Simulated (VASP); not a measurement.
Level of theory: PBE GGA, VASP's PBE PAW potentials (set 64) (plane waves; VASP).

VASP input:

INCAR:
```
! general
SYSTEM   =  Hf
PREC     =  Accurate
ENCUT    =  480   ! plane-wave cut-off (eV)
LREAL    =  .FALSE.
LASPH    =  .TRUE.

! electronic loop
EDIFF    =  1E-7
NELM     =  100   ! most electronic steps
ALGO     =  Normal
LMAXMIX  =  6   ! l cut-off of mixed one-centre charges

! smearing
ISMEAR   =  1   ! Methfessel-Paxton
SIGMA    =  0.1

! functional
GGA      =  PE

! ions
ISIF     =  2   ! forces and stress, cell fixed

! output
LWAVE    =  .FALSE.
LCHARG   =  .FALSE.
```

**KPOINTS**
```
Regular mesh
0
Gamma
12 12 8
```

**POSCAR**
```
Hf
1
    1.6004587090    -2.8136568974     0.0000000000
    1.6004587090     2.8136568974     0.0000000000
    0.0000000000     0.0000000000     5.1345942187
Hf
2
Direct
  0.3333330000   0.6666670000   0.2500000000
  0.6666670000   0.3333330000   0.7500000000
```

POTCAR, in this order: Hf_pv (PBE.64 set). Program: vasp_std.

Question: What will the output report for the number of irreducible k-points (NKPTS), number of bands (NBANDS), largest plane-wave count, number of space-group operations, FFT grid (NGX, NGY, NGZ)?

Answer: 
```json
{
 "number of irreducible k-points (NKPTS)": "215",
 "number of bands (NBANDS)": "14",
 "largest_plane_wave_count": "1120",
 "number_of_space_group_operations": "8",
 "FFT grid (NGX, NGY, NGZ)": "24 × 24 × 40"
}
```

The compound is Hf in the hcp structure. This cell was strained or had an atom moved on purpose.
